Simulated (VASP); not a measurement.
Computed with PBE GGA, VASP's PBE PAW potentials (set 64) (plane waves; VASP 6.6.1).

The input files of a VASP run:

**INCAR**
```
! general
SYSTEM=AlN(110) slab
PREC  =Normal
ENCUT =450
LREAL =Auto
LASPH =.TRUE.

! electronic loop
EDIFF =1E-6
NELM  =100
NELMIN=4
ALGO  =Normal

! smearing
ISMEAR=0
SIGMA =0.05

! functional
GGA   =PE

! output
LWAVE =.FALSE.
LCHARG=.FALSE.
LORBIT=11
LVHAR =.TRUE.

! other
LDIPOL=.TRUE.
IDIPOL=3
DIPOL =0.5 0.5 0.5
```

File KPOINTS:
```
K-points
0
gamma
 5 7 1
0 0 0
```

### POSCAR
```
AlN(110) slab
30.6327940
  0.1436742090   0.0000000000   0.0000000000
  0.0000000000   0.1015930173   0.0000000000
  0.0000000000   0.0000000000   1.0000000160
Al N
10 10
Cartesian
  0.1378222822   0.0000000000   0.7221956563
  0.0722016292   0.0507965086   0.6795940850
  0.0003855975   0.0000000000   0.6267737175
  0.0724157438   0.0507965086   0.5764203622
  0.0005720491   0.0000000000   0.5253869444
  0.0724091536   0.0507965086   0.4746130716
  0.0005786393   0.0000000000   0.4235796538
  0.0722227020   0.0507965086   0.3732262985
  0.0003645247   0.0000000000   0.3204059310
  0.0659851777   0.0507965086   0.2778043596
  0.0368320109   0.0000000000   0.6783152916
  0.1093726237   0.0507965086   0.7284085082
  0.0364641141   0.0000000000   0.5762873803
  0.1080595321   0.0507965086   0.6272891398
  0.0364898058   0.0000000000   0.4745633752
  0.1083269103   0.0507965086   0.5254366408
  0.0362224276   0.0000000000   0.3727108762
  0.1083012186   0.0507965086   0.4237126357
  0.0375355191   0.0000000000   0.2715915077
  0.1086691154   0.0507965086   0.3216847243
```

POTCAR, in this order: Al N (PBE.64 set). Program: vasp_std. Read from the step before: WAVECAR.

The run wrote:

**OSZICAR**
```
       N       E                     dE             d eps       ncg     rms          rms(c)
DAV:   1    -0.144688905277E+03   -0.14469E+03   -0.63730E-06  1356   0.261E-02    0.308E-03
DAV:   2    -0.144688904802E+03    0.47447E-06   -0.23166E-06  1137   0.104E-02    0.197E-03
DAV:   3    -0.144688904543E+03    0.25979E-06   -0.65838E-07  1026   0.729E-03    0.862E-04
DAV:   4    -0.144688904557E+03   -0.14174E-07   -0.57303E-07   858   0.419E-03
   1 F= -.14468890E+03 E0= -.14468890E+03  d E =-.859430E-11
```

### OUTCAR
```
------------------------ aborting loop because EDIFF is reached ----------------------------------------
  FORCE on cell =-STRESS in cart. coord.  units (eV):
  Direction    XX          YY          ZZ          XY          YZ          ZX
  --------------------------------------------------------------------------------------
  Total       -0.9717636      1.9336452     -1.4772571      0.0000000      0.0000000      0.0000000
  in kB       -3.7108096      7.3838839     -5.6411045      0.0000000      0.0000000      0.0000000
  external PRESSURE =      -0.6560101 kB  Pullay stress =       0.0000000 kB
  volume of cell :      419.57
      direct lattice vectors                 reciprocal lattice vectors
     4.401142448  0.000000000  0.000000000     0.227213732  0.000000000  0.000000000
     0.000000000  3.112077970  0.000000000     0.000000000  0.321328710  0.000000000
     0.000000000  0.000000000 30.632794489     0.000000000  0.000000000  0.032644753
 POSITION                                       TOTAL-FORCE (eV/Angst)
 -----------------------------------------------------------------------------------
      4.22188      0.00000     22.12287         0.006051      0.000000     -0.009223
      2.21174      1.55604     20.81787        -0.000490      0.000000     -0.004469
      0.01181      0.00000     19.19983        -0.002240      0.000000     -0.006535
      2.21830      1.55604     17.65737        -0.003113      0.000000      0.006722
      0.01752      0.00000     16.09407        -0.004687      0.000000     -0.002520
      2.21809      1.55604     14.53872        -0.004687      0.000000      0.002520
      0.01773      0.00000     12.97543        -0.003113      0.000000     -0.006722
      2.21238      1.55604     11.43296        -0.002240      0.000000      0.006535
      0.01117      0.00000      9.81493        -0.000490      0.000000      0.004469
      2.02131      1.55604      8.50992         0.006051      0.000000      0.009223
      1.12827      0.00000     20.77869         0.005952      0.000000     -0.008700
      3.35039      1.55604     22.31319         0.005586      0.000000     -0.003400
      1.11700      0.00000     17.65329         0.000916      0.000000     -0.011098
      3.31017      1.55604     19.21562         0.001663      0.000000     -0.012863
      1.11778      0.00000     14.53720        -0.009639      0.000000     -0.007389
      3.31836      1.55604     16.09559        -0.009639      0.000000      0.007389
      1.10959      0.00000     11.41718         0.001663      0.000000      0.012863
      3.31757      1.55604     12.97950         0.000916      0.000000      0.011098
      1.14982      0.00000      8.31961         0.005586      0.000000      0.003400
      3.32884      1.55604      9.85410         0.005952      0.000000      0.008700
 -----------------------------------------------------------------------------------
    total drift:                               -0.064202     -0.000000      0.000025
  FREE ENERGIE OF THE ION-ELECTRON SYSTEM (eV)
  ---------------------------------------------------
  free  energy   TOTEN  =      -144.6889045568 eV

  energy  without entropy=     -144.6889045568  energy(sigma->0) =     -144.68890456

 total charge

# of ion       s       p       d       tot
------------------------------------------
    1        0.403   0.437   0.000   0.839
    2        0.365   0.435   0.000   0.800
    3        0.366   0.431   0.000   0.798
    4        0.367   0.434   0.000   0.801
    5        0.367   0.434   0.000   0.801
    6        0.367   0.434   0.000   0.801
    7        0.367   0.434   0.000   0.801
    8        0.366   0.431   0.000   0.798
    9        0.365   0.435   0.000   0.800
   10        0.403   0.437   0.000   0.839
   11        1.232   2.604   0.000   3.836
   12        1.243   2.554   0.000   3.797
   13        1.228   2.607   0.000   3.835
   14        1.229   2.596   0.000   3.824
   15        1.228   2.605   0.000   3.833
   16        1.228   2.605   0.000   3.833
   17        1.229   2.596   0.000   3.824
   18        1.228   2.607   0.000   3.835
   19        1.243   2.554   0.000   3.797
   20        1.232   2.604   0.000   3.836
--------------------------------------------------
tot         16.055  30.274   0.000  46.329
```
(Selected blocks of OUTCAR.)

File OUTCAR:
```
 val. band max:        0.3975371355   @ k =   0.4000   0.4286   0.0000

 cond. band min:       3.1209351009   @ k =   0.0000   0.0000   0.0000


 Fermi energy:         0.6205610601

 k-point     1 :       0.0000    0.0000    0.0000
  band No.  band energies     occupation
      1     -14.8900      2.00000
      2     -14.6548      2.00000
      3     -14.2871      2.00000
      4     -13.7926      2.00000
      5     -13.2060      2.00000
      6     -12.6998      2.00000
      7     -12.4339      2.00000
      8     -12.3746      2.00000
      9     -12.2211      2.00000
     10     -12.2176      2.00000
     11      -4.8697      2.00000
     12      -4.6183      2.00000
     13      -4.3686      2.00000
     14      -4.3604      2.00000
     15      -4.2267      2.00000
     16      -3.7667      2.00000
     17      -3.6298      2.00000
     18      -3.4605      2.00000
     19      -2.8679      2.00000
     20      -2.7810      2.00000
     21      -2.6635      2.00000
     22      -1.9977      2.00000
     23      -1.8325      2.00000
     24      -1.8221      2.00000
     25      -1.7732      2.00000
     26      -1.6778      2.00000
     27      -1.4483      2.00000
     28      -1.1819      2.00000
     29      -1.1293      2.00000
     30      -0.9616      2.00000
     31      -0.7615      2.00000
     32      -0.5724      2.00000
     33      -0.4846      2.00000
     34      -0.3462      2.00000
     35      -0.3384      2.00000
     36      -0.2268      2.00000
     37      -0.1486      2.00000
     38      -0.1257      2.00000
     39       0.1024      2.00000
     40       0.1244      2.00000
     41       3.1209      0.00000
     42       3.2637      0.00000
     43       3.4649      0.00000
     44       4.1169      0.00000
     45       4.6251      0.00000
     46       4.9994      0.00000
     47       5.5374      0.00000
     48       5.8439      0.00000
     49       6.0397      0.00000
     50       6.2373      0.00000
     51       6.5379      0.00000
...
```

At this cut-off the stress carries a Pulay error, which pulls relaxed volumes low.

The cell is a thin slab with vacuum, built from AlN (zinc blende, a metastable form; wurtzite is the usual one): (110) face.
